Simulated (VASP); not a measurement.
OSZICAR of a VASP run on GaN (zinc blende):

File OSZICAR:
```
       N       E                     dE             d eps       ncg     rms          rms(c)
DAV:   1     0.927308666372E+02    0.92731E+02   -0.10713E+04  1328   0.279E+03
DAV:   2    -0.777383798045E+01   -0.10050E+03   -0.93962E+02  1405   0.388E+02
DAV:   3    -0.148890539522E+02   -0.71152E+01   -0.70701E+01  1377   0.949E+01
DAV:   4    -0.150014430509E+02   -0.11239E+00   -0.11232E+00  1420   0.128E+01
DAV:   5    -0.150031928884E+02   -0.17498E-02   -0.17498E-02  1358   0.148E+00    0.758E+00
DAV:   6    -0.130449969883E+02    0.19582E+01   -0.51533E+00  1878   0.533E+01    0.266E+00
DAV:   7    -0.130359400076E+02    0.90570E-02   -0.38060E-01  1232   0.722E+00    0.173E+00
DAV:   8    -0.130165419066E+02    0.19398E-01   -0.48561E-02  1530   0.384E+00    0.541E-01
DAV:   9    -0.130134723927E+02    0.30695E-02   -0.14520E-02  1849   0.333E+00    0.131E-01
DAV:  10    -0.130135281921E+02   -0.55799E-04   -0.11888E-03  1477   0.601E-01    0.380E-02
DAV:  11    -0.130135168231E+02    0.11369E-04   -0.11048E-04  1826   0.179E-01    0.134E-02
DAV:  12    -0.130135181314E+02   -0.13083E-05   -0.78428E-06  1362   0.408E-02    0.384E-03
DAV:  13    -0.130135180399E+02    0.91541E-07   -0.27257E-07   686   0.669E-03
   1 F= -.10415278E+02 E0= -.10415278E+02  d E =-.104153E+02
```

Question: Which electronic solver shows in the log?

Answer: It is blocked Davidson (ALGO = Normal, or the opening steps of other solvers). The INCAR had ALGO = Normal.

Question: Can the final energy be trusted as converged?

Answer: Self-consistency was reached. It stopped with EDIFF = 1E-6, NELM = 100, NSW = 40 and EDIFFG = -0.02 after 1 ionic step (PBEsol GGA, plane waves, VASP's PBE PAW potentials (set 64)).

The compound is GaN in the zinc blende structure, a metastable form; wurtzite is the usual one. This run relaxes the cell under an external pressure of 20 GPa (PSTRESS = 200), so F and E0 in the last line are enthalpies: they include the pV term, which the energies of the electronic steps above leave out.
